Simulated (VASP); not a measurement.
```
CELL_PARAMETERS angstrom
      0.00000     3.01410     3.01410
      3.01410     0.00000     3.01410
      3.01410     3.01410     0.00000
ATOMIC_POSITIONS crystal
  Al 0.23839 0.26161 0.27820
  Al 0.75000 0.75000 0.75000
  Pt 0.00000 0.00000 0.00000
```

Level of theory: PBE GGA, VASP's PBE PAW potentials (set 64) (plane waves; VASP). Run with 400 eV cut-off, 7×7×7 Γ-centred mesh, first-order Methfessel-Paxton smearing of 0.10 eV, potentials Al Pt.

### Question
The ions are relaxed. Give the cell that the relaxation ends in.

### Answer

```
CELL_PARAMETERS angstrom
      0.00000     3.01410     3.01410
      3.01410     0.00000     3.01410
      3.01410     3.01410     0.00000
ATOMIC_POSITIONS crystal
  Al 0.24625 0.25398 0.25931
  Al 0.74596 0.75382 0.75958
  Pt 0.99618 0.00381 0.00932
```
Space group Fm-3m (225), at a tolerance of 0.03 Å.

### Question
How much energy does the relaxation gain?

### Answer
The energy (σ→0) changes by -13.5 meV/atom, in 7 ionic steps.

The compound is PtAl2 in the fluorite structure. In the starting cell atoms are displaced from their ideal sites. This run relaxes the ions in a fixed cell.
